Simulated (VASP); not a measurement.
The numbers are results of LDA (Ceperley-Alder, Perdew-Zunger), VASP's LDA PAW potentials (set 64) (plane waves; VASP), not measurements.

A VASP calculation is set up with these files.

File KPOINTS:
```
Regular mesh
0
gamma
 6 6 6
```

### POSCAR
```
Mg2Ge
1
    0.0000000000     3.0718159100     3.0718159100
    3.0718159100     0.0000000000     3.0718159100
    3.0718159100     3.0718159100     0.0000000000
Mg Ge
2 1
Direct
  0.2500000000   0.2500000000   0.2500000000
  0.7500000000   0.7500000000   0.7500000000
  0.0000000000   0.0000000000   0.0000000000
```

INCAR:
```
! general
SYSTEM  = Mg2Ge
PREC    = Accurate
ENCUT   = 520   ! plane-wave cut-off (eV)
LREAL   = F
LASPH   = T   ! aspherical one-centre terms

! electronic loop
EDIFF   = 1E-7   ! SCF stop (eV)
NELM    = 100   ! most electronic steps
ALGO    = Normal
LMAXMIX = 4

! smearing
ISMEAR  = 0
SIGMA   = 0.05   ! width (eV)

! ions
ISIF    = 2   ! forces and stress, cell fixed

! output
LWAVE   = F
LCHARG  = F
```

POTCAR, in this order: Mg Ge_d (LDA.64 set). Program: vasp_std.

The run wrote:

OUTCAR:
```
 ion  position               nearest neighbor table
   1  0.250  0.250  0.250-   3 2.66   3 2.66   3 2.66   3 2.66   2 3.07   2 3.07   2 3.07   2 3.07
                             2 3.07   2 3.07
   2  0.750  0.750  0.750-   3 2.66   3 2.66   3 2.66   3 2.66   1 3.07   1 3.07   1 3.07   1 3.07
                             1 3.07   1 3.07
   3  0.000  0.000  0.000-   1 2.66   2 2.66   2 2.66   2 2.66   2 2.66   1 2.66   1 2.66   1 2.66
  LATTYP: Found a face centered cubic cell.
 ALAT       =     6.1436318200
 Subroutine PRICEL returns:
 Original cell was already a primitive cell.
 Subroutine GETGRP returns: Found 48 space group operations
The static configuration has the point symmetry O_h .
The dynamic configuration has the point symmetry O_h .
 Subroutine INISYM returns: Found 48 space group operations
 Subroutine IBZKPT returns following result:
 Found     16 irreducible k-points:

 Following reciprocal coordinates:
            Coordinates               Weight
  0.000000  0.000000  0.000000      1.000000
  0.166667  0.000000  0.000000      8.000000
  0.333333  0.000000  0.000000      8.000000
  0.500000  0.000000  0.000000      4.000000
  0.166667  0.166667  0.000000      6.000000
  0.333333  0.166667  0.000000     24.000000
  0.500000  0.166667  0.000000     24.000000
 -0.333333  0.166667  0.000000     24.000000
 -0.166667  0.166667  0.000000     12.000000
  0.333333  0.333333  0.000000      6.000000
  0.500000  0.333333  0.000000     24.000000
 -0.333333  0.333333  0.000000     12.000000
  0.500000  0.500000  0.000000      3.000000
  0.500000  0.333333  0.166667     24.000000
 -0.333333  0.333333  0.166667     24.000000
 -0.333333  0.500000  0.166667     12.000000
   k-points           NKPTS =     16   k-points in BZ     NKDIM =     16   number of bands    NBANDS=     13
   number of dos      NEDOS =    301   number of ions     NIONS =      3
   total plane-waves  NPLWV =  32768
   dimension x,y,z NGX =    32 NGY =   32 NGZ =   32
   dimension x,y,z NGXF=    64 NGYF=   64 NGZF=   64
   ions per type =               2   1
   PREC   = accura    normal or accurate (medium, high low for compatibility)
   ISTART =      0    job   : 0-new  1-cont  2-samecut
   ICHARG =      2    charge: 1-file 2-atom 10-const
   ISPIN  =      1    spin polarized calculation?
   LNONCOLLINEAR =      F non collinear calculations
   LSORBIT =      F    spin-orbit coupling
   INIWAV =      1    electr: 0-lowe 1-rand  2-diag
   ENCUT  =  520.0 eV  38.22 Ry    6.18 a.u.   8.08  8.08  8.08*2*pi/ulx,y,z
   NELM   =    100;   NELMIN=  2; NELMDL= -5     # of ELM steps
   EDIFF  = 0.1E-06   stopping-criterion for ELM
   LREAL  =      F    real-space projection
   NLSPLINE    = F    spline interpolate recip. space projectors
   LMAXMIX     =    4 max onsite mixed and CHGCAR
   VOSKOWN=      0    Vosko Wilk Nusair interpolation
   EDIFFG = 0.1E-05   stopping-criterion for IOM
   NSW    =      0    number of steps for IOM
   NBLOCK =      1;   KBLOCK =      1    inner block; outer block
   IBRION =     -1    ionic relax: 0-MD 1-quasi-New 2-CG
   NFREE  =      0    steps in history (QN), initial steepest desc. (CG)
   ISIF   =      2    stress and relaxation
   ISYM   =      2    0-nonsym 1-usesym 2-fastsym
   TEIN   =    0.0    initial temperature
   TEBEG  =    0.0;   TEEND  =   0.0 temperature during run
   SMASS  =  -3.00    Nose mass-parameter (am)
   PSTRESS=    0.0 pullay stress
   NELECT =      18.0000    total number of electrons
   EFERMI =   0.00;   METHOD = LEGACY
   ISMEAR =     0;   SIGMA  =   0.05  broadening in eV -4-tet -1-fermi 0-gaus
   IALGO  =     38    algorithm
   LDIAG  =      T    sub-space diagonalisation (order eigenvalues)
   IMIX   =      4    mixing-type and parameters
     AMIX     =   0.40;   BMIX     =  1.00
     AMIX_MAG =   1.60;   BMIX_MAG =  1.00
     AMIN     =   0.10
...
```

File OSZICAR:
```
       N       E                     dE             d eps       ncg     rms          rms(c)
DAV:   1     0.826152338772E+02    0.82615E+02   -0.92458E+03   436   0.238E+03
DAV:   2     0.298569135039E+00   -0.82317E+02   -0.80417E+02   416   0.458E+02
DAV:   3    -0.101121942738E+02   -0.10411E+02   -0.10321E+02   516   0.102E+02
DAV:   4    -0.104134315956E+02   -0.30124E+00   -0.30107E+00   466   0.183E+01
DAV:   5    -0.104194800975E+02   -0.60485E-02   -0.60481E-02   547   0.289E+00    0.361E+00
DAV:   6    -0.993807057587E+01    0.48141E+00   -0.63182E-01   511   0.453E+00    0.188E+00
DAV:   7    -0.982858509162E+01    0.10949E+00   -0.30794E-01   501   0.381E+00    0.527E-01
DAV:   8    -0.982559801780E+01    0.29871E-02   -0.17225E-02   511   0.222E+00    0.125E-01
DAV:   9    -0.982522632964E+01    0.37169E-03   -0.16014E-03   506   0.700E-01    0.398E-02
DAV:  10    -0.982518662225E+01    0.39707E-04   -0.18057E-04   456   0.117E-01    0.748E-03
DAV:  11    -0.982518841719E+01   -0.17949E-05   -0.13250E-05   521   0.412E-02    0.642E-03
DAV:  12    -0.982518665109E+01    0.17661E-05   -0.67947E-06   506   0.192E-02    0.828E-04
DAV:  13    -0.982518665715E+01   -0.60586E-08   -0.33826E-07   451   0.514E-03
   1 F= -.98251867E+01 E0= -.98248212E+01  d E =-.730877E-03
```

**OUTCAR**
```
------------------------ aborting loop because EDIFF is reached ----------------------------------------
  FORCE on cell =-STRESS in cart. coord.  units (eV):
  Direction    XX          YY          ZZ          XY          YZ          ZX
  --------------------------------------------------------------------------------------
  Total        1.4469433      1.4469433      1.4469433     -0.0000000      0.0000000      0.0000000
  in kB       39.9895518     39.9895518     39.9895518     -0.0000000      0.0000000      0.0000000
  external PRESSURE =      39.9895518 kB  Pullay stress =       0.0000000 kB
  volume of cell :       57.97
      direct lattice vectors                 reciprocal lattice vectors
     0.000000000  3.071815910  3.071815910    -0.162770171  0.162770171  0.162770171
     3.071815910  0.000000000  3.071815910     0.162770171 -0.162770171  0.162770171
     3.071815910  3.071815910  0.000000000     0.162770171  0.162770171 -0.162770171
  FREE ENERGIE OF THE ION-ELECTRON SYSTEM (eV)
  ---------------------------------------------------
  free  energy   TOTEN  =        -9.8251866571 eV

  energy  without entropy=       -9.8244557805  energy(sigma->0) =       -9.82482122
```
(Selected blocks of OUTCAR.)

### OUTCAR
```
 val. band max:        4.0577426531   @ k =   0.0000   0.0000   0.0000

 cond. band min:       4.0841338445   @ k =   0.5000   0.5000   0.0000


 Fermi energy:         4.0709382269

 k-point     1 :       0.0000    0.0000    0.0000
  band No.  band energies     occupation
      1     -19.7132      2.00000
      2     -19.7132      2.00000
      3     -19.7132      2.00000
      4     -19.6886      2.00000
      5     -19.6886      2.00000
      6      -6.2281      2.00000
      7       4.0577      1.29102
      8       4.0577      1.29102
      9       4.0577      1.29102
     10       5.6505      0.00000
     11       7.1117      0.00000
     12       7.1117      0.00000
     13       7.1117      0.00000

 k-point     2 :       0.1667    0.0000    0.0000
  band No.  band energies     occupation
      1     -19.7131      2.00000
      2     -19.7128      2.00000
      3     -19.7128      2.00000
      4     -19.6886      2.00000
      5     -19.6886      2.00000
      6      -5.9716      2.00000
      7       2.0792      2.00000
      8       3.7921      2.00000
      9       3.7921      2.00000
     10       6.0969      0.00000
     11       7.5400      0.00000
     12       7.5400      0.00000
     13       8.2853      0.00000

 k-point     3 :       0.3333    0.0000    0.0000
  band No.  band energies     occupation
      1     -19.7130      2.00000
      2     -19.7119      2.00000
      3     -19.7119      2.00000
      4     -19.6884      2.00000
      5     -19.6884      2.00000
      6      -5.3014      2.00000
      7      -0.1334      2.00000
      8       3.4234      2.00000
      9       3.4234      2.00000
     10       5.6611      0.00000
     11       7.2556      0.00000
     12       7.2556      0.00000
     13       9.4290      0.00000

 k-point     4 :       0.5000    0.0000    0.0000
  band No.  band energies     occupation
      1     -19.7130      2.00000
      2     -19.7115      2.00000
      3     -19.7115      2.00000
...
```

The compound is Mg2Ge in the antifluorite structure. This cell is one point of a volume scan, at 0.94 of the reference volume.
